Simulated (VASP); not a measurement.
Method: LDA (Ceperley-Alder, Perdew-Zunger), VASP's LDA PAW potentials (set 64) (plane waves; VASP).

Input for VASP

### INCAR
```
NSW = 40
EDIFF = 1E-6
EDIFFG = -0.02   # ionic stop
NELM = 100
LREAL = .FALSE.   # projection in real space or not
IBRION = 2   # conjugate gradients
SYSTEM = KI
LASPH = .TRUE.
PREC = Accurate
LMAXMIX = 4   # l cut-off of mixed one-centre charges
SIGMA = 0.05   # width (eV)
LCHARG = .FALSE.
ENCUT = 500
ISIF = 3
ISMEAR = 0   # Gaussian
LWAVE = .FALSE.
PSTRESS = 50   # kbar
ALGO = Normal
```

File KPOINTS:
```
Automatic
0
G
7 7 7
```

POSCAR:
```
KI
1
    0.0000000000     3.2008764286     3.2008764286
    3.2008764286     0.0000000000     3.2008764286
    3.2008764286     3.2008764286     0.0000000000
K I
1 1
Direct
  0.0000000000   0.0000000000   0.0000000000
  0.5000000000   0.5000000000   0.5000000000
```

POTCAR, in this order: K_sv I (LDA.64 set). Program: vasp_std.

The run wrote:

### OUTCAR
```
 ion  position               nearest neighbor table
   1  0.000  0.000  0.000-   2 3.20   2 3.20   2 3.20   2 3.20   2 3.20   2 3.20
   2  0.500  0.500  0.500-   1 3.20   1 3.20   1 3.20   1 3.20   1 3.20   1 3.20
  LATTYP: Found a face centered cubic cell.
 ALAT       =     6.4017528572
 Subroutine PRICEL returns:
 Original cell was already a primitive cell.
 Subroutine GETGRP returns: Found 48 space group operations
The static configuration has the point symmetry O_h .
The dynamic configuration has the point symmetry O_h .
 Subroutine INISYM returns: Found 48 space group operations
 Subroutine IBZKPT returns following result:
 Found     20 irreducible k-points:

 Following reciprocal coordinates:
            Coordinates               Weight
  0.000000  0.000000  0.000000      1.000000
  0.142857  0.000000  0.000000      8.000000
  0.285714  0.000000  0.000000      8.000000
  0.428571  0.000000  0.000000      8.000000
  0.142857  0.142857  0.000000      6.000000
  0.285714  0.142857  0.000000     24.000000
  0.428571  0.142857  0.000000     24.000000
 -0.428571  0.142857  0.000000     24.000000
 -0.285714  0.142857  0.000000     24.000000
...
```

File OSZICAR:
```
       N       E                     dE             d eps       ncg     rms          rms(c)
DAV:   1     0.995033612857E+02    0.99503E+02   -0.68863E+03   480   0.115E+03
DAV:   2    -0.273805873806E+00   -0.99777E+02   -0.93788E+02   596   0.281E+02
DAV:   3    -0.578617415680E+01   -0.55124E+01   -0.54881E+01   624   0.565E+01
DAV:   4    -0.606027150547E+01   -0.27410E+00   -0.27379E+00   844   0.125E+01
DAV:   5    -0.606181690123E+01   -0.15454E-02   -0.15453E-02   600   0.101E+00    0.634E+00
DAV:   6    -0.599728673494E+01    0.64530E-01   -0.78966E-02   588   0.211E+00    0.421E+00
DAV:   7    -0.598697964384E+01    0.10307E-01   -0.10177E-01   596   0.222E+00    0.632E-01
DAV:   8    -0.598545914269E+01    0.15205E-02   -0.17480E-02   584   0.113E+00    0.100E-01
DAV:   9    -0.598552154640E+01   -0.62404E-04   -0.71742E-04   624   0.217E-01    0.599E-02
DAV:  10    -0.598553362408E+01   -0.12078E-04   -0.69706E-05   648   0.535E-02    0.305E-02
DAV:  11    -0.598553418256E+01   -0.55848E-06   -0.19110E-05   612   0.394E-02    0.578E-03
DAV:  12    -0.598553419611E+01   -0.13548E-07   -0.13022E-06   536   0.110E-02
   1 F= -.39386365E+01 E0= -.39386365E+01  d E =-.393864E+01
```

**OUTCAR**
```
------------------------ aborting loop because EDIFF is reached ----------------------------------------
  FORCE on cell =-STRESS in cart. coord.  units (eV):
  Direction    XX          YY          ZZ          XY          YZ          ZX
  --------------------------------------------------------------------------------------
  Total        2.0389803      2.0389803      2.0389803      0.0000000      0.0000000     -0.0000000
  in kB       49.8065987     49.8065987     49.8065987      0.0000000      0.0000000     -0.0000000
  external PRESSURE =      -0.1934013 kB  Pullay stress =      50.0000000 kB
  volume of cell :       65.59
      direct lattice vectors                 reciprocal lattice vectors
     0.000000000  3.200876429  3.200876429    -0.156207217  0.156207217  0.156207217
     3.200876429  0.000000000  3.200876429     0.156207217 -0.156207217  0.156207217
     3.200876429  3.200876429  0.000000000     0.156207217  0.156207217 -0.156207217
  FREE ENERGIE OF THE ION-ELECTRON SYSTEM (eV)
  ---------------------------------------------------
  free  energy   TOTEN  =        -5.9855341961 eV

  energy  without entropy=       -5.9855341961  energy(sigma->0) =       -5.98553420
  enthalpy is  TOTEN    =        -3.9386364747 eV   P V=        2.0468977214

 reached required accuracy - stopping structural energy minimisation
```
(Selected blocks of OUTCAR.)

File OUTCAR:
```
 val. band max:        1.2986285269   @ k =   0.0000   0.0000   0.0000

 cond. band min:       5.3405904018   @ k =   0.4286   0.4286   0.0000


 Fermi energy:         1.5446362139

 k-point     1 :       0.0000    0.0000    0.0000
  band No.  band energies     occupation
      1     -26.5231      2.00000
      2     -10.3028      2.00000
      3     -10.3028      2.00000
      4     -10.3028      2.00000
      5      -9.8793      2.00000
      6       1.2986      2.00000
      7       1.2986      2.00000
      8       1.2986      2.00000
      9       5.7642      0.00000
     10       7.2699      0.00000
     11       7.2699      0.00000
     12       7.2699      0.00000

 k-point     2 :       0.1429    0.0000    0.0000
  band No.  band energies     occupation
      1     -26.5208      2.00000
      2     -10.5638      2.00000
      3     -10.3035      2.00000
      4     -10.3035      2.00000
      5      -9.5612      2.00000
      6       0.7246      2.00000
      7       1.1418      2.00000
      8       1.1418      2.00000
      9       6.3547      0.00000
     10       7.3222      0.00000
     11       7.5611      0.00000
     12       7.5611      0.00000

 k-point     3 :       0.2857    0.0000    0.0000
  band No.  band energies     occupation
      1     -26.5156      2.00000
      2     -10.8542      2.00000
      3     -10.3050      2.00000
      4     -10.3050      2.00000
      5      -9.1339      2.00000
      6      -0.2398      2.00000
      7       0.8295      2.00000
      8       0.8295      2.00000
      9       6.6274      0.00000
     10       8.3182      0.00000
     11       8.3182      0.00000
     12       8.5309      0.00000

 k-point     4 :       0.4286    0.0000    0.0000
  band No.  band energies     occupation
      1     -26.5114      2.00000
      2     -11.0118      2.00000
      3     -10.3061      2.00000
      4     -10.3061      2.00000
      5      -8.8568      2.00000
      6      -0.8620      2.00000
...
```

Unless said otherwise, spin-orbit coupling is left out, though it shifts the bands of the heavy elements here.

The compound is KI, held in the rock salt structure, though at this pressure real KI takes the CsCl structure. It was relaxed first under an external pressure of 5 GPa.
